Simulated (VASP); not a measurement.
All values below come from PBE GGA, VASP's PBE PAW potentials (set 64) (plane waves; VASP 6.6.1).

VASP ran on this input.

**POSCAR**
```
SnTe
1.0
  0.0000000000   3.0988792178   3.0988792178
  3.0988792178   0.0000000000   3.0988792178
  3.0988792178   3.0988792178   0.0000000000
Sn Te
1 1
direct
  0.0000000000   0.0000000000   0.0000000000
  0.5000000000   0.5000000000   0.5000000000
```

KPOINTS:
```
Automatic mesh
0
Gamma
7 7 7
0 0 0
```

INCAR:
```
SYSTEM = SnTe
PREC = Accurate; ENCUT = 500; LREAL = .FALSE.
LASPH = .TRUE.
EDIFF = 1E-6; NELM = 100; ALGO = Normal
LMAXMIX = 4
ISMEAR = 0; SIGMA = 0.05
GGA = PE
IBRION = 2; NSW = 40; ISIF = 3
EDIFFG = -0.02; PSTRESS = 50
LWAVE = .FALSE.; LCHARG = .FALSE.
```

POTCAR, in this order: Sn_d Te (PBE.64 set). Program: vasp_std.

The run wrote:

OSZICAR:
```
       N       E                     dE             d eps       ncg     rms          rms(c)
DAV:   1     0.124153658959E+03    0.12415E+03   -0.95323E+03   560   0.163E+03
DAV:   2     0.363759709436E+01   -0.12052E+03   -0.11824E+03   572   0.368E+02
DAV:   3    -0.724216833781E+01   -0.10880E+02   -0.10764E+02   740   0.988E+01
DAV:   4    -0.750592907554E+01   -0.26376E+00   -0.26370E+00   622   0.172E+01
DAV:   5    -0.751647930492E+01   -0.10550E-01   -0.10550E-01   828   0.331E+00    0.549E+00
DAV:   6    -0.747849156272E+01    0.37988E-01   -0.93260E-02   768   0.252E+00    0.346E+00
DAV:   7    -0.747996388718E+01   -0.14723E-02   -0.45609E-02   694   0.134E+00    0.631E-01
DAV:   8    -0.747955326865E+01    0.41062E-03   -0.72256E-03   676   0.799E-01    0.188E-01
DAV:   9    -0.747968096644E+01   -0.12770E-03   -0.43942E-04   674   0.244E-01    0.577E-02
DAV:  10    -0.747967886118E+01    0.21053E-05   -0.51518E-05   724   0.822E-02    0.244E-02
DAV:  11    -0.747968109656E+01   -0.22354E-05   -0.19157E-05   638   0.474E-02    0.451E-03
DAV:  12    -0.747968097315E+01    0.12341E-06   -0.26569E-06   490   0.221E-02
   1 F= -.56222898E+01 E0= -.56222898E+01  d E =-.562229E+01
```

File OUTCAR:
```
------------------------ aborting loop because EDIFF is reached ----------------------------------------
  FORCE on cell =-STRESS in cart. coord.  units (eV):
  Direction    XX          YY          ZZ          XY          YZ          ZX
  --------------------------------------------------------------------------------------
  Total        1.8513071      1.8513071      1.8513071     -0.0000000     -0.0000000      0.0000000
  in kB       49.8362205     49.8362205     49.8362205     -0.0000000     -0.0000000      0.0000000
  external PRESSURE =      -0.1637795 kB  Pullay stress =      50.0000000 kB
  volume of cell :       59.52
      direct lattice vectors                 reciprocal lattice vectors
     0.000000000  3.098879218  3.098879218    -0.161348657  0.161348657  0.161348657
     3.098879218  0.000000000  3.098879218     0.161348657 -0.161348657  0.161348657
     3.098879218  3.098879218  0.000000000     0.161348657  0.161348657 -0.161348657
 POSITION                                       TOTAL-FORCE (eV/Angst)
 -----------------------------------------------------------------------------------
      0.00000      0.00000      0.00000        -0.000000     -0.000000      0.000000
      3.09888      3.09888      3.09888         0.000000      0.000000     -0.000000
 -----------------------------------------------------------------------------------
    total drift:                                0.000000     -0.000000     -0.000000
  FREE ENERGIE OF THE ION-ELECTRON SYSTEM (eV)
  ---------------------------------------------------
  free  energy   TOTEN  =        -7.4796809731 eV

  energy  without entropy=       -7.4796809731  energy(sigma->0) =       -7.47968097
  enthalpy is  TOTEN    =        -5.6222898484 eV   P V=        1.8573911247

 reached required accuracy - stopping structural energy minimisation
```
(Selected blocks of OUTCAR.)

File OUTCAR:
```
 val. band max:        7.3874151753   @ k =   0.4286   0.0000   0.0000

 cond. band min:       8.0056951281   @ k =   0.4286   0.0000   0.0000


 Fermi energy:         7.6655244935

 k-point     1 :       0.0000    0.0000    0.0000
  band No.  band energies     occupation
      1     -14.3344      2.00000
      2     -14.3344      2.00000
      3     -14.3252      2.00000
      4     -14.3252      2.00000
      5     -14.3252      2.00000
      6      -5.5939      2.00000
      7       3.1270      2.00000
      8       5.3110      2.00000
      9       5.3110      2.00000
     10       5.3110      2.00000
     11      11.0541      0.00000
     12      11.0541      0.00000
     13      11.0541      0.00000
     14      12.2530      0.00000

 k-point     2 :       0.1429    0.0000    0.0000
  band No.  band energies     occupation
      1     -14.3355      2.00000
      2     -14.3355      2.00000
      3     -14.3249      2.00000
      4     -14.3238      2.00000
      5     -14.3238      2.00000
      6      -5.4094      2.00000
      7       2.0667      2.00000
      8       5.3417      2.00000
      9       5.3417      2.00000
     10       6.0614      2.00000
     11      10.1479      0.00000
     12      10.1479      0.00000
     13      10.2174      0.00000
     14      12.2167      0.00000

 k-point     3 :       0.2857    0.0000    0.0000
  band No.  band energies     occupation
      1     -14.3383      2.00000
      2     -14.3383      2.00000
      3     -14.3241      2.00000
      4     -14.3202      2.00000
      5     -14.3202      2.00000
      6      -4.8996      2.00000
      7       0.4240      2.00000
      8       5.4572      2.00000
      9       5.4572      2.00000
     10       6.8663      2.00000
     11       8.8516      0.00000
     12       8.8516      0.00000
     13       9.0034      0.00000
     14      12.9689      0.00000

 k-point     4 :       0.4286    0.0000    0.0000
  band No.  band energies     occupation
...
```

Unless said otherwise, spin-orbit coupling is left out, though it shifts the bands of the heavy elements here.

The compound is SnTe in the rock salt structure, which distorts at low temperature. It was relaxed first under an external pressure of 5 GPa, with the rock salt symmetry kept. The 7 7 7 mesh misses the L point (0.5 0 0), near which the band edges of SnTe lie, so the printed band edges are those of the mesh only and don't give the true gap.
